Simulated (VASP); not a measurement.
These are MS2 meta-GGA, VASP's PBE PAW potentials (set 64) (plane waves; VASP 6.6.1) values and carry that method's errors.

VASP ran on this input.

### POSCAR
```
K2S
1
    0.0000000000     3.6851217586     3.6851217586
    3.6851217586     0.0000000000     3.6851217586
    3.6851217586     3.6851217586     0.0000000000
K S
2 1
Direct
  0.2500000000   0.2500000000   0.2500000000
  0.7500000000   0.7500000000   0.7500000000
  1.0000000000   0.0000000000   0.0000000000
```

### INCAR
```
# general
SYSTEM  = K2S
PREC    = Accurate
ENCUT   = 520
LREAL   = .FALSE.   # projection in real space or not
LASPH   = .TRUE.   # aspherical one-centre terms

# electronic loop
EDIFF   = 1E-6   # SCF stop (eV)
NELM    = 100
ALGO    = Normal   # blocked Davidson
LMIXTAU = .TRUE.

# smearing
ISMEAR  = 0
SIGMA   = 0.05   # width (eV)

# functional
METAGGA = MS2

# ions
IBRION  = 2   # conjugate gradients
NSW     = 60   # most ionic steps
ISIF    = 3
EDIFFG  = -0.02

# output
LWAVE   = .FALSE.
LCHARG  = .FALSE.
```

### KPOINTS
```
Automatic mesh
0
Gamma
5 5 5
0 0 0
```

POTCAR, in this order: K_sv S (PBE.64 set). Program: vasp_std.

Q: Estimate the energy per atom (σ→0), volume per atom.

A: 
```json
{
  "energy per atom (σ→0)": "-8.307 eV/atom",
  "volume_per_atom": "33.76 Å^3/atom"
}
```

OSZICAR:
```
...
DAV:   6    -0.249204690415E+02    0.42789E-03   -0.43267E-03   320   0.783E-01    0.106E-01
DAV:   7    -0.249207579217E+02   -0.28888E-03   -0.10810E-03   320   0.406E-01    0.491E-02
DAV:   8    -0.249207771509E+02   -0.19229E-04   -0.15445E-04   416   0.104E-01    0.447E-03
DAV:   9    -0.249207720252E+02    0.51258E-05   -0.14796E-05   336   0.414E-02    0.382E-03
DAV:  10    -0.249207766568E+02   -0.46317E-05   -0.81263E-06   336   0.338E-02    0.354E-03
DAV:  11    -0.249207732875E+02    0.33693E-05   -0.54293E-06   336   0.312E-02    0.202E-03
DAV:  12    -0.249207724518E+02    0.83578E-06   -0.57042E-07   272   0.998E-03
   2 F= -.24920772E+02 E0= -.24920772E+02  d E =-.144376E-02
```

The compound is K2S in the antifluorite structure. This run relaxes it. Symmetry was kept, so distortions that lower it aren't found.
